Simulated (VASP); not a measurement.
Output of a VASP run:

### OSZICAR
```
       N       E                     dE             d eps       ncg     rms          rms(c)
DAV:   1     0.453496887371E+03    0.45350E+03   -0.21967E+04   376   0.921E+02
DAV:   2     0.230900243748E+02   -0.43041E+03   -0.42231E+03   463   0.225E+02
DAV:   3    -0.251896592752E+02   -0.48280E+02   -0.48126E+02   400   0.923E+01
DAV:   4    -0.269716465320E+02   -0.17820E+01   -0.17793E+01   504   0.225E+01
DAV:   5    -0.270071905240E+02   -0.35544E-01   -0.35527E-01   427   0.292E+00    0.654E+00
DAV:   6    -0.265011725797E+02    0.50602E+00   -0.63928E-01   488   0.512E+00    0.449E+00
DAV:   7    -0.264223556781E+02    0.78817E-01   -0.45556E-01   488   0.240E+00    0.118E+00
DAV:   8    -0.264170561233E+02    0.52996E-02   -0.39203E-02   470   0.123E+00    0.527E-01
DAV:   9    -0.264171311446E+02   -0.75021E-04   -0.38883E-03   438   0.292E-01    0.112E-01
DAV:  10    -0.264170604814E+02    0.70663E-04   -0.36075E-04   480   0.879E-02    0.570E-02
DAV:  11    -0.264170851786E+02   -0.24697E-04   -0.11280E-04   449   0.466E-02    0.144E-02
DAV:  12    -0.264170814152E+02    0.37634E-05   -0.19959E-05   408   0.150E-02    0.688E-03
DAV:  13    -0.264170820442E+02   -0.62905E-06   -0.20106E-06   318   0.620E-03
   1 F= -.26417082E+02 E0= -.26414890E+02  d E =-.438505E-02
```

**OUTCAR**
```
------------------------ aborting loop because EDIFF is reached ----------------------------------------
  FORCE on cell =-STRESS in cart. coord.  units (eV):
  Direction    XX          YY          ZZ          XY          YZ          ZX
  --------------------------------------------------------------------------------------
  Total       -5.8205904     -5.8205904     -5.8205904     -0.0000000      0.0000000     -0.0000000
  in kB      -21.8252373    -21.8252373    -21.8252373     -0.0000000      0.0000000     -0.0000000
  external PRESSURE =     -21.8252373 kB  Pullay stress =       0.0000000 kB
  volume of cell :      427.29
      direct lattice vectors                 reciprocal lattice vectors
     0.000000000  5.978096000  5.978096000    -0.083638670  0.083638670  0.083638670
     5.978096000  0.000000000  5.978096000     0.083638670 -0.083638670  0.083638670
     5.978096000  5.978096000  0.000000000     0.083638670  0.083638670 -0.083638670
  FREE ENERGIE OF THE ION-ELECTRON SYSTEM (eV)
  ---------------------------------------------------
  free  energy   TOTEN  =       -26.4170820442 eV

  energy  without entropy=      -26.4126969962  energy(sigma->0) =      -26.41488952
```
(Selected blocks of OUTCAR.)

**POSCAR**
```
Cs2SnI6
1
    0.0000000000     5.9780960000     5.9780960000
    5.9780960000     0.0000000000     5.9780960000
    5.9780960000     5.9780960000     0.0000000000
Cs Sn I
2 1 6
Direct
  0.2500000000   0.2500000000   0.2500000000
  0.7500000000   0.7500000000   0.7500000000
  0.0000000000   0.0000000000   0.0000000000
  0.2449500000   0.7550500000   0.7550500000
  0.7550500000   0.2449500000   0.2449500000
  0.7550500000   0.2449500000   0.7550500000
  0.2449500000   0.7550500000   0.2449500000
  0.7550500000   0.7550500000   0.2449500000
  0.2449500000   0.2449500000   0.7550500000
```

Q: Write an INCAR and KPOINTS that could have produced this output.

A: This is not unique; one that fits is the input of the run itself, LDA (Ceperley-Alder, Perdew-Zunger), plane waves, VASP's LDA PAW potentials (set 64).

INCAR:
```
ALGO = Normal
EDIFF = 1E-6
ENCUT = 300
ISIF = 2
ISMEAR = 0
LASPH = .TRUE.
LCHARG = .FALSE.
LMAXMIX = 4
LREAL = .FALSE.
LWAVE = .FALSE.
NBANDS = 45
NELM = 100
PREC = Accurate
SIGMA = 0.05
SYSTEM = Cs2SnI6
```

**KPOINTS**
```
Automatic mesh
0
Gamma
3 3 3
0 0 0
```

POTCAR, in this order: Cs_sv Sn_d I (LDA.64 set). Program: vasp_std.

At this cut-off the stress carries a Pulay error, which pulls relaxed volumes low.

The structure comes from a computed database's Cs2SnI6 entry; how it stands against other phases isn't given here. The cell was not relaxed at this level. The k-mesh is coarse (spacing up to 0.30 per Å, 2π included), so the numbers may not be converged in it. The run is one of a series of settings (NBANDS = 45 against the base run), some of them coarse on purpose.
